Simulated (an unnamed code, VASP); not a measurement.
# Al19As19H30 (AlAs wire along [111], 38 atoms a period, H-terminated): VASP beside the unnamed code

Aim: how closely do two programs agree when they are given the same cell, functional and k mesh? The structure shown is the start of the unnamed-code relaxation below; VASP solves that cell, so the two are compared at the walk's first step.

Program: the unnamed code. Level of theory: plane waves, with VASP 6.6.1 beside it; PBE. Results are calculated unless marked as measured.

### Step 1. The starting structure

The cell holds 68 atoms: 19 Al, 19 As and 30 H. Its edges and angles: a = 17.467 Å, b = 19.099 Å, c = 9.925 Å, α = 90.0°, β = 90.0°, γ = 90.0°. Vacuum lies along a and b. The structure's axis is c.

### Step 2. The unnamed code: relaxation, PBE

The unnamed code runs on its PAW soft_1 files.

The two programs are compared at the cell with which this relaxation starts, whose forces are those of its first step.

Input file input.yaml:

```yaml
crystal:
  lattice:
    - [17.467, 0.0, 0.0]
    - [0.0, 19.099, 0.0]
    - [0.0, 0.0, 9.9246511274]
  atoms:
    - { symbol: Al, position: [0.268042574, 0.500483565, 0.0] }
    - { symbol: Al, position: [0.384024764, 0.684204914, 0.0] }
    - { symbol: Al, position: [0.500006955, 0.500483565, 0.0] }
    - { symbol: Al, position: [0.615989146, 0.684204914, 0.0] }
    - { symbol: As, position: [0.268042574, 0.500483565, 0.25] }
    - { symbol: As, position: [0.384024764, 0.316762215, 0.25] }
    - { symbol: As, position: [0.384024764, 0.684204914, 0.25] }
    - { symbol: As, position: [0.500006955, 0.500483565, 0.25] }
    - { symbol: As, position: [0.615989146, 0.316762215, 0.25] }
    - { symbol: As, position: [0.615989146, 0.684204914, 0.25] }
    - { symbol: As, position: [0.731971337, 0.500483565, 0.25] }
    - { symbol: H, position: [0.194652774, 0.661715451, 0.28060268] }
    - { symbol: H, position: [0.500006955, 0.178019792, 0.28060268] }
    - { symbol: H, position: [0.805361137, 0.661715451, 0.28060268] }
    - { symbol: H, position: [0.195587676, 0.462226221, 0.302058925] }
    - { symbol: H, position: [0.311569867, 0.278504871, 0.302058925] }
    - { symbol: H, position: [0.384024764, 0.760719602, 0.302058925] }
    - { symbol: H, position: [0.615989146, 0.760719602, 0.302058925] }
    - { symbol: H, position: [0.688444044, 0.278504871, 0.302058925] }
    - { symbol: H, position: [0.804426235, 0.462226221, 0.302058925] }
    - { symbol: Al, position: [0.268042574, 0.622964465, 0.333333333] }
    - { symbol: Al, position: [0.384024764, 0.439243115, 0.333333333] }
    - { symbol: Al, position: [0.500006955, 0.622964465, 0.333333333] }
    - { symbol: Al, position: [0.500006955, 0.255521765, 0.333333333] }
    - { symbol: Al, position: [0.615989146, 0.439243115, 0.333333333] }
    - { symbol: Al, position: [0.731971337, 0.622964465, 0.333333333] }
    - { symbol: As, position: [0.268042574, 0.622964465, 0.583333333] }
    - { symbol: As, position: [0.384024764, 0.439243115, 0.583333333] }
    - { symbol: As, position: [0.500006955, 0.622964465, 0.583333333] }
    - { symbol: As, position: [0.500006955, 0.255521765, 0.583333333] }
    - { symbol: As, position: [0.615989146, 0.439243115, 0.583333333] }
    - { symbol: As, position: [0.731971337, 0.622964465, 0.583333333] }
    - { symbol: H, position: [0.194652774, 0.416753652, 0.613936014] }
    - { symbol: H, position: [0.268042574, 0.300500691, 0.613936014] }
    - { symbol: H, position: [0.426617156, 0.784196351, 0.613936014] }
    - { symbol: H, position: [0.573396755, 0.784196351, 0.613936014] }
    - { symbol: H, position: [0.731971337, 0.300500691, 0.613936014] }
    - { symbol: H, position: [0.805361137, 0.416753652, 0.613936014] }
    - { symbol: H, position: [0.195587676, 0.584707121, 0.635392258] }
    - { symbol: H, position: [0.268042574, 0.699479152, 0.635392258] }
    - { symbol: H, position: [0.427552057, 0.217264422, 0.635392258] }
    - { symbol: H, position: [0.572461853, 0.217264422, 0.635392258] }
    - { symbol: H, position: [0.731971337, 0.699479152, 0.635392258] }
    - { symbol: H, position: [0.804426235, 0.584707121, 0.635392258] }
    - { symbol: Al, position: [0.268042574, 0.378002665, 0.666666667] }
    - { symbol: Al, position: [0.384024764, 0.561724015, 0.666666667] }
    - { symbol: Al, position: [0.500006955, 0.378002665, 0.666666667] }
    - { symbol: Al, position: [0.500006955, 0.745445364, 0.666666667] }
    - { symbol: Al, position: [0.615989146, 0.561724015, 0.666666667] }
    - { symbol: Al, position: [0.731971337, 0.378002665, 0.666666667] }
    - { symbol: As, position: [0.268042574, 0.378002665, 0.916666667] }
    - { symbol: As, position: [0.384024764, 0.561724015, 0.916666667] }
    - { symbol: As, position: [0.500006955, 0.378002665, 0.916666667] }
    - { symbol: As, position: [0.500006955, 0.745445364, 0.916666667] }
    - { symbol: As, position: [0.615989146, 0.561724015, 0.916666667] }
    - { symbol: As, position: [0.731971337, 0.378002665, 0.916666667] }
    - { symbol: H, position: [0.194652774, 0.539234552, 0.947269347] }
    - { symbol: H, position: [0.310634965, 0.722955901, 0.947269347] }
    - { symbol: H, position: [0.384024764, 0.239260241, 0.947269347] }
    - { symbol: H, position: [0.615989146, 0.239260241, 0.947269347] }
    - { symbol: H, position: [0.689378946, 0.722955901, 0.947269347] }
    - { symbol: H, position: [0.805361137, 0.539234552, 0.947269347] }
    - { symbol: H, position: [0.195587676, 0.339745321, 0.968725591] }
    - { symbol: H, position: [0.500006955, 0.821960052, 0.968725591] }
    - { symbol: H, position: [0.804426235, 0.339745321, 0.968725591] }
    - { symbol: Al, position: [0.384024764, 0.316762215, 0.0] }
    - { symbol: Al, position: [0.615989146, 0.316762215, 0.0] }
    - { symbol: Al, position: [0.731971337, 0.500483565, 0.0] }
kpoints:
  mp_grid: { grid: [1, 1, 9] }
scf:
  occupations: { method: fermi_dirac, width: 0.05 }
hamiltonian:
  xc: pbe
  pseudopotentials: { kind: paw, paw: { folder: soft_1 } }
relax:
  cell: { fix: [a, b, alpha, beta, gamma] }
  max_steps: 45
  f_tol: 0.03
```

On the command line:

```console
$ dft run input.yaml --threads 4 --pin off --max-ram 16384MiB --backend cpu --events-out ev --progress --plain --runs-dir out
```

Numbers of over 12 decimals in the logs are rounded to 6 here.

Output:

```text
Engine: dft, aarch64-unknown-linux-gnu
Pseudopotentials: kind: paw
Pseudopotential: Al, paw, valence charge 3, recommended cutoff 420 eV (normal), soft_1/Al.paw
Pseudopotential: As, paw, valence charge 15, recommended cutoff 420 eV (normal), soft_1/As.paw
Pseudopotential: H, paw, valence charge 1, recommended cutoff 420 eV (normal), soft_1/H.paw
Functional definition: PBE
  parameter kappa = 0.804
  parameter beta = 0.066725
  exchange = pbe_x(kappa = kappa, mu = beta*pi^2/3)
  correlation = pbe_c(beta = beta)
Crystal: 68 atoms, lattice volume = 3310.886 Å³
Basis set: ecut = 420 eV, 64681 PW (Γ), exchange–correlation on 240×256×144 points (8 copies of the dense FFT grid, shifted against one another)
Bands: 254, of which v1, the nominal top of the filled ones, is band 186 counted from 1 (185 counted from 0)
Symmetry: 2 space group operations
Space group: Pm (ITA 6), of the structure as read, at distance tolerance 1.5e-4 Å
k-points: 5 of 9 (time reversal used)
Non-local potential: Al, projectors of the file, l = 0: 2, l = 1: 2, l = 2: 1
Non-local potential: As, projectors of the file, l = 0: 2, l = 1: 2, l = 2: 3, l = 3: 1
Non-local potential: H, projectors of the file, l = 0: 2, l = 1: 1
PAW form: soft (Blöchl's): semilocal exchange-correlation on the pseudo side does not see the compensation charge
PAW one-centre angular grid: Al, 110 points (default); XC on 64 Gauss nodes
PAW one-centre angular grid: As, 590 points (default); XC on 64 Gauss nodes
PAW one-centre angular grid: H, 110 points (default); XC on 64 Gauss nodes
Initial density: superposition of atomic densities (neutral atoms: chi_scale 0, normalization atom)
Initial wavefunctions: pseudopotential atomic-orbital guess
Functional: x = pbe(κ = 0.804, μ = 0.219515), c = pbe(β = 0.066725)
SCF iter   1: F=—  HF=-102974.737140 eV  |F-HF|=—  |Δ(HF+E_count)|=         —  Δρ=3.43e-2  dr2=4.24e1  ethr=3.10e-3  ⟨swp⟩=7.0  Hψ=4620  notcnv=0  defer=72
preconditioner: auto → Resta (q_TF=auto, 1.895 Å⁻¹)  ε∞=1.9  [insulator: Δε(μ)=3.156 eV  Ē_g=9.392 eV  σ=0.050 eV  W_gap=1.00  n_scr=360 (ndim 8)  ℏωp=8.7 eV  f_vac=0.565  D(μ)=0.00/eV (n_scr^D=0)  ε∞_Penn≈1.9  vacuum switching on, ρ_ref=6.4e-3 e/Å³]
SCF iter   2: F=—  HF=-102963.293353 eV  |F-HF|=—  |Δ(HF+E_count)|=    1.14e1  Δρ=1.47e-2  dr2=8.04e0  ethr=3.10e-3  ⟨swp⟩=3.0  Hψ=1736  notcnv=0  defer=312
SCF iter   3: F=—  HF=-102961.237064 eV  |F-HF|=—  |Δ(HF+E_count)|=    2.06e0  Δρ=3.13e-3  dr2=1.09e0  ethr=2.16e-3  ⟨swp⟩=4.0  Hψ=1385  notcnv=0  defer=312
SCF iter   4: F=—  HF=-102961.061433 eV  |F-HF|=—  |Δ(HF+E_count)|=   1.76e-1  Δρ=1.39e-3  dr2=1.00e-1  ethr=2.94e-4  ⟨swp⟩=3.8  Hψ=1635  notcnv=0  defer=310
SCF iter   5: F=—  HF=-102961.069166 eV  |F-HF|=—  |Δ(HF+E_count)|=   7.73e-3  Δρ=4.70e-4  dr2=1.18e-2  ethr=2.69e-5  ⟨swp⟩=3.0  Hψ=1703  notcnv=0  defer=310
SCF iter   6: F=—  HF=-102961.068943 eV  |F-HF|=—  |Δ(HF+E_count)|=   2.23e-4  Δρ=1.54e-4  dr2=8.98e-4  ethr=3.16e-6  ⟨swp⟩=2.0  Hψ=1665  notcnv=0  defer=310
SCF iter   7: F=—  HF=-102961.069760 eV  |F-HF|=—  |Δ(HF+E_count)|=   8.17e-4  Δρ=4.77e-5  dr2=2.16e-4  ethr=2.41e-7  ⟨swp⟩=2.0  Hψ=1403  notcnv=0  defer=310
SCF iter   8: F=—  HF=-102961.069805 eV  |F-HF|=—  |Δ(HF+E_count)|=   4.49e-5  Δρ=1.74e-5  dr2=1.57e-5  ethr=5.82e-8  ⟨swp⟩=2.6  Hψ=1661  notcnv=0  defer=310
SCF iter   9: F=—  HF=-102961.069923 eV  |F-HF|=—  |Δ(HF+E_count)|=   1.19e-4  Δρ=5.67e-6  dr2=1.30e-6  ethr=4.21e-9  ⟨swp⟩=2.0  Hψ=1975  notcnv=0  defer=310
SCF iter  10: F=—  HF=-102961.069926 eV  |F-HF|=—  |Δ(HF+E_count)|=   2.44e-6  Δρ=1.74e-6  dr2=3.09e-7  ethr=3.49e-10  ⟨swp⟩=2.0  Hψ=1665  notcnv=0  defer=310
SCF iter  11: F=-102961.069926 eV  HF=-102961.069926 eV  |F-HF|=4.64e-8  |Δ(HF+E_count)|=   1.33e-7  Δρ=7.55e-7  dr2=8.15e-8  ethr=2.69e-11  ⟨swp⟩=4.6  Hψ=3528  notcnv=0
SCF 1 converged in 11 iterations: F = -102961.069926 eV  dr2 = 8.15e-8
  greatest PAW one-centre occupation: 0.999 electrons in one spin orbital (limit 2), on the As atom at site 29 (counted from 0), in its partial waves of l = 2
relax step   1: F+E_penalty+E_count = -102961.06992587 eV  Δ(F+E_penalty+E_count) = +0.000e0 eV  max|allowed force component| = 7.236e-1 eV/Å  Δτ_max = 0.0000 Å  P = +0.036 GPa  Ω = 3310.886 Å³  fix = [a, b, alpha, beta, gamma]  reactions: a -0.098, b -0.100 GPa; alpha -0.001 GPa/rad  (11 SCF iters, dr2 threshold 1.00e-7 eV, accepted)
Crystal: 68 atoms, lattice volume = 3324.358 Å³
Basis set: ecut = 420 eV, 64917 PW (Γ), exchange–correlation on 240×256×144 points (8 copies of the dense FFT grid, shifted against one another)
Initial density: handed on by an earlier stage of this run
Initial wavefunctions: those handed on with the density
iter 1 solved again at ethr=6.83e-4 eV; its pass at ethr=3.10e-3 eV (dr2=2.54e0 eV) is discarded
[...]
atom  21  Al    -0.01135920     0.00661926    -0.01084535
  atom  22  Al     0.00132289     0.00096037     0.00801545
  atom  23  Al    -0.00000000    -0.00152911     0.00813428
  atom  24  Al     0.00000000    -0.01249800    -0.01086526
  atom  25  Al    -0.00132289     0.00096037     0.00801545
  atom  26  Al     0.01135920     0.00661926    -0.01084535
  atom  27  As     0.01143536    -0.00662396     0.00659971
  atom  28  As    -0.00351295    -0.00212688     0.01263985
  atom  29  As    -0.00000000     0.00328127     0.01273076
  atom  30  As     0.00000000     0.01332414     0.00656781
  atom  31  As     0.00351295    -0.00212688     0.01263985
  atom  32  As    -0.01143536    -0.00662396     0.00659971
  atom  33  H      0.00452209    -0.00026844    -0.00077312
  atom  34  H      0.00225769     0.00401871    -0.00069103
  atom  35  H      0.00274683    -0.00385320    -0.00063417
  atom  36  H     -0.00274683    -0.00385320    -0.00063417
  atom  37  H     -0.00225769     0.00401871    -0.00069103
  atom  38  H     -0.00452209    -0.00026844    -0.00077312
  atom  39  H      0.00239323     0.00541602     0.00351994
  atom  40  H     -0.00347171    -0.00477203     0.00357359
  atom  41  H      0.00577686    -0.00068286     0.00351114
  atom  42  H     -0.00577686    -0.00068286     0.00351114
  atom  43  H      0.00347171    -0.00477203     0.00357359
  atom  44  H     -0.00239323     0.00541602     0.00351994
[...]
atom  61  H     -0.00023774     0.00097640     0.00269407
  atom  62  H      0.00072726    -0.00077840     0.00273885
  atom  63  H      0.00662579     0.00382566     0.01018643
  atom  64  H     -0.00000000    -0.00762894     0.01023128
  atom  65  H     -0.00662579     0.00382566     0.01018643
  atom  66  Al     0.00569414    -0.00085825     0.00064229
  atom  67  Al    -0.00569414    -0.00085825     0.00064229
  atom  68  Al    -0.00208287     0.00557379     0.00074758
  max |Σ_I F_I| component: 1.53e-6 eV/Å
--- Stress (GPa, compression-positive) ---
       -0.000759      -0.000000      -0.000000
       -0.000000      -0.003322       0.000023
       -0.000000       0.000022       0.008896
  P = ⅓ Tr σ = 0.0016 GPa (0.016 kbar)
--- Relaxed structure (4 steps of the walk, 4 accepted, 1 SCFs on fresh bases) ---
  F+E_penalty+E_count = -102962.77613613 eV   max|allowed force component| = 1.843e-2 eV/Å   (the final SCF, on the basis selected at the relaxed cell)
  cell:  # Å, volume = 3321.0175 Å³
    - [17.467, 0, 0]
    - [0, 19.099, 0]
    - [0, 0, 9.955022]
  atoms:
    - { symbol: Al, position: [0.263325, 0.502398, -0.00415074] }
    - { symbol: Al, position: [0.379857, 0.687011, -0.00414883] }
    - { symbol: Al, position: [0.500000, 0.500491, 0.00345465] }
    - { symbol: Al, position: [0.620143, 0.687011, -0.00414883] }
    - { symbol: As, position: [0.274041, 0.503993, 0.247664] }
    - { symbol: As, position: [0.390329, 0.319765, 0.247662] }
    - { symbol: As, position: [0.383700, 0.677716, 0.247661] }
    - { symbol: As, position: [0.500000, 0.500491, 0.253551] }
    - { symbol: As, position: [0.609671, 0.319765, 0.247662] }
    - { symbol: As, position: [0.616300, 0.677716, 0.247661] }
    - { symbol: As, position: [0.725959, 0.503993, 0.247664] }
    - { symbol: H, position: [0.185060, 0.666751, 0.283287] }
    - { symbol: H, position: [0.500000, 0.167924, 0.283221] }
    - { symbol: H, position: [0.814940, 0.666751, 0.283287] }
    - { symbol: H, position: [0.203587, 0.466620, 0.301817] }
    - { symbol: H, position: [0.319719, 0.282635, 0.301806] }
    - { symbol: H, position: [0.383859, 0.752206, 0.301795] }
    - { symbol: H, position: [0.616141, 0.752206, 0.301795] }
    - { symbol: H, position: [0.680281, 0.282635, 0.301806] }
    - { symbol: H, position: [0.796413, 0.466620, 0.301817] }
    - { symbol: Al, position: [0.260682, 0.626867, 0.328243] }
    - { symbol: Al, position: [0.385762, 0.440175, 0.343345] }
    - { symbol: Al, position: [0.500000, 0.621147, 0.343335] }
    - { symbol: Al, position: [0.500000, 0.247767, 0.328231] }
    - { symbol: Al, position: [0.614238, 0.440175, 0.343345] }
    - { symbol: Al, position: [0.739318, 0.626867, 0.328243] }
    - { symbol: As, position: [0.274625, 0.619488, 0.579074] }
    - { symbol: As, position: [0.381785, 0.438064, 0.590589] }
    - { symbol: As, position: [0.500000, 0.625336, 0.590585] }
    - { symbol: As, position: [0.500000, 0.262471, 0.579055] }
    - { symbol: As, position: [0.618215, 0.438064, 0.590589] }
    - { symbol: As, position: [0.725375, 0.619488, 0.579074] }
    - { symbol: H, position: [0.190391, 0.421298, 0.610041] }
    - { symbol: H, position: [0.270230, 0.294827, 0.610083] }
    - { symbol: H, position: [0.420148, 0.785281, 0.610080] }
    - { symbol: H, position: [0.579852, 0.785281, 0.610080] }
    - { symbol: H, position: [0.729770, 0.294827, 0.610083] }
    - { symbol: H, position: [0.809609, 0.421298, 0.610041] }
    - { symbol: H, position: [0.202429, 0.588218, 0.638598] }
    - { symbol: H, position: [0.268136, 0.692305, 0.638592] }
    - { symbol: H, position: [0.434292, 0.220909, 0.638543] }
    - { symbol: H, position: [0.565708, 0.220909, 0.638543] }
    - { symbol: H, position: [0.731864, 0.692305, 0.638592] }
    - { symbol: H, position: [0.797571, 0.588218, 0.638598] }
    - { symbol: Al, position: [0.261012, 0.374282, 0.659168] }
    - { symbol: Al, position: [0.389429, 0.558881, 0.677103] }
    - { symbol: Al, position: [0.500000, 0.383717, 0.677088] }
    - { symbol: Al, position: [0.500000, 0.752890, 0.659211] }
    - { symbol: Al, position: [0.610571, 0.558881, 0.677103] }
    - { symbol: Al, position: [0.738988, 0.374282, 0.659168] }
    - { symbol: As, position: [0.273699, 0.380986, 0.910757] }
    - { symbol: As, position: [0.383698, 0.561902, 0.924278] }
    - { symbol: As, position: [0.500000, 0.377654, 0.924268] }
    - { symbol: As, position: [0.500000, 0.739495, 0.910785] }
    - { symbol: As, position: [0.616302, 0.561902, 0.924278] }
    - { symbol: As, position: [0.726301, 0.380986, 0.910757] }
    - { symbol: H, position: [0.188233, 0.542595, 0.947476] }
    - { symbol: H, position: [0.304198, 0.726311, 0.947459] }
    - { symbol: H, position: [0.384030, 0.232474, 0.947541] }
    - { symbol: H, position: [0.615970, 0.232474, 0.947541] }
    - { symbol: H, position: [0.695802, 0.726311, 0.947459] }
    - { symbol: H, position: [0.811767, 0.542595, 0.947476] }
    - { symbol: H, position: [0.203205, 0.343752, 0.965562] }
    - { symbol: H, position: [0.500000, 0.813939, 0.965590] }
    - { symbol: H, position: [0.796795, 0.343752, 0.965562] }
    - { symbol: Al, position: [0.383467, 0.312070, -0.00414965] }
    - { symbol: Al, position: [0.616533, 0.312070, -0.00414965] }
    - { symbol: Al, position: [0.736675, 0.502398, -0.00415074] }
```

The job ended after 12 min (4 threads of Arm Neoverse V1, shared host; peak memory 11 GiB).

(Continued in part 2 of 2.)

[Lines on the potential files, build, host, timing and source positions are cut from VASP's logs without a mark.]

[Logs are printed without paths, hosts, clocks, repeated set-up lines and the standing remarks that a program may print on its own settings, such as how far it seeks lower states.]

[Hosts, paths, dates, database ids (printed as entryN), source tags and the programs' standing remarks are cut or masked in the printed files.]

[VASP runs that did not converge can be left out without a line of their own.]
